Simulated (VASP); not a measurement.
Output of a VASP run:

File OSZICAR:
```
       N       E                     dE             d eps       ncg     rms          rms(c)
DAV:   1     0.420208503590E+03    0.42021E+03   -0.25176E+04  1840   0.931E+02
DAV:   2     0.128318985068E+02   -0.40738E+03   -0.39700E+03  2234   0.250E+02
DAV:   3    -0.143708141397E+02   -0.27203E+02   -0.27041E+02  2052   0.661E+01
DAV:   4    -0.149864773878E+02   -0.61566E+00   -0.61522E+00  2258   0.983E+00
DAV:   5    -0.149943569341E+02   -0.78795E-02   -0.78789E-02  2110   0.125E+00    0.123E+01
DAV:   6    -0.140817328830E+02    0.91262E+00   -0.18176E+00  1930   0.895E+00    0.103E+01
DAV:   7    -0.140764854136E+02    0.52475E-02   -0.15926E+00  1978   0.528E+00    0.137E+00
DAV:   8    -0.140089129369E+02    0.67572E-01   -0.33683E-01  1960   0.372E+00    0.166E+00
DAV:   9    -0.140092325037E+02   -0.31957E-03   -0.20830E-02  2076   0.602E-01    0.883E-01
DAV:  10    -0.140089027499E+02    0.32975E-03   -0.30829E-03  2112   0.242E-01    0.251E-01
DAV:  11    -0.140087487155E+02    0.15403E-03   -0.52227E-04  2094   0.133E-01    0.118E-01
DAV:  12    -0.140087831798E+02   -0.34464E-04   -0.16995E-04  2164   0.577E-02    0.214E-02
DAV:  13    -0.140087912242E+02   -0.80444E-05   -0.10100E-05  2136   0.161E-02    0.237E-02
DAV:  14    -0.140087915536E+02   -0.32944E-06   -0.14031E-06  1416   0.582E-03
   1 F= -.14008792E+02 E0= -.14008792E+02  d E =-.105176E-31
```

File OUTCAR:
```
------------------------ aborting loop because EDIFF is reached ----------------------------------------
  FORCE on cell =-STRESS in cart. coord.  units (eV):
  Direction    XX          YY          ZZ          XY          YZ          ZX
  --------------------------------------------------------------------------------------
  Total        6.8992934      6.8991629      6.2567273     -0.0001081     -0.0000058      0.0000024
  in kB       32.9762432     32.9756194     29.9049986     -0.0005167     -0.0000276      0.0000114
  external PRESSURE =      31.9522871 kB  Pullay stress =       0.0000000 kB
  volume of cell :      335.21
      direct lattice vectors                 reciprocal lattice vectors
     4.235520000  0.000000000  0.000000000     0.236098519  0.136311541  0.000000000
    -2.117760000  3.668068000  0.000000000     0.000000000  0.272623081  0.000000000
     0.000000000  0.000000000 21.575949000     0.000000000  0.000000000  0.046347903
  FREE ENERGIE OF THE ION-ELECTRON SYSTEM (eV)
  ---------------------------------------------------
  free  energy   TOTEN  =       -14.0087915536 eV

  energy  without entropy=      -14.0087915536  energy(sigma->0) =      -14.00879155
```
(Selected blocks of OUTCAR.)

File POSCAR:
```
CdI2
1
    4.2355200000     0.0000000000     0.0000000000
   -2.1177600000     3.6680680000     0.0000000000
    0.0000000000     0.0000000000    21.5759490000
Cd I
3 6
Direct
  0.6666670000   0.3333330000   0.3331200000
  0.3333330000   0.6666670000   0.6668800000
  0.0000000000   0.0000000000   0.0000000000
  0.3333330000   0.6666670000   0.0788700000
  0.6666670000   0.3333330000   0.9211300000
  0.3333330000   0.6666670000   0.4117000000
  0.6666670000   0.3333330000   0.5883000000
  0.0000000000   0.0000000000   0.2544000000
  0.0000000000   0.0000000000   0.7456000000
```

**Question.** Write an INCAR and KPOINTS that could have produced this output.

**Answer.** One answer among several that fit: the input of the run itself, revPBE GGA, plane waves, VASP's PBE PAW potentials (set 64).

**KPOINTS**
```
Automatic mesh
0
Gamma
6 6 1
0 0 0
```

**INCAR**
```
# general
SYSTEM =CdI2
PREC   =Accurate
ENCUT  =300
LREAL  =F   # projection in real space or not
LASPH  =T   # aspherical one-centre terms
ISYM   =0

# electronic loop
EDIFF  =1E-6   # SCF stop (eV)
NELM   =100
ALGO   =Normal
LMAXMIX=4   # l cut-off of mixed one-centre charges

# smearing
ISMEAR =0   # Gaussian
SIGMA  =0.01   # width (eV)

# functional
GGA    =RE   # revPBE

# ions
ISIF   =2

# output
LWAVE  =F
LCHARG =F
```

POTCAR, in this order: Cd I (PBE.64 set). Program: vasp_std.

At this cut-off the stress carries a Pulay error, which pulls relaxed volumes low.

The structure comes from a computed database's CdI2 entry; how it stands against other phases isn't given here. The cell was not relaxed at this level. The run is one of a series of settings (ISYM = 0 against the base run), some of them coarse on purpose.
